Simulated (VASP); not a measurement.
Input:

```
CELL_PARAMETERS angstrom
     -1.51180     1.51180     1.51180
      1.51180    -1.51180     1.51180
      1.51180     1.51180    -1.51180
ATOMIC_POSITIONS crystal
  Rh 0.00000 0.00000 0.00000
```

All values below come from PBEsol GGA, VASP's PBE PAW potentials (set 64) (plane waves; VASP 6.6.1). Settings: 400 eV cut-off, 19×19×19 Γ-centred mesh, tetrahedra with Blöchl corrections, potentials Rh_pv.

### Question
Tabulate the total density of states (states/eV per cell) against energy (eV; zero at the valence-band maximum or, without a gap, the Fermi level).

### Answer

```tsv
E (eV)	DOS (states/eV)
-9.98	0.00
-9.74	0.00
-9.50	0.00
-9.26	0.00
-9.02	0.00
-8.90	0.00
-8.66	0.00
-8.42	0.00
-8.18	0.00
-7.94	0.00
-7.70	0.02
-7.46	0.04
-7.22	0.05
-6.98	0.07
-6.74	0.08
-6.62	0.09
-6.38	0.11
-6.14	0.14
-5.90	0.34
-5.66	0.96
-5.42	1.25
-5.18	1.50
-4.94	1.98
-4.70	1.57
-4.46	1.49
-4.34	1.71
-4.10	2.19
-3.86	1.90
-3.62	1.20
-3.38	0.96
-3.14	1.51
-2.90	2.39
-2.66	1.13
-2.42	0.79
-2.18	0.72
-2.06	0.70
-1.82	0.73
-1.58	0.85
-1.34	1.28
-1.10	1.64
-0.86	2.02
-0.62	2.04
-0.38	2.23
-0.14	2.61
0.10	2.00
0.22	1.44
0.46	1.14
0.70	1.03
0.94	0.96
1.18	0.77
1.42	0.39
1.66	0.24
1.90	0.24
2.14	0.25
2.38	0.25
2.50	0.24
2.74	0.25
2.98	0.25
3.22	0.24
3.46	0.24
```
Within 2 eV below the Fermi level the largest weight inside VASP's projection spheres is Rh d.

The structure was generated: Rh was put into the bcc type (Im-3m), which need not be its known phase. It was relaxed first.
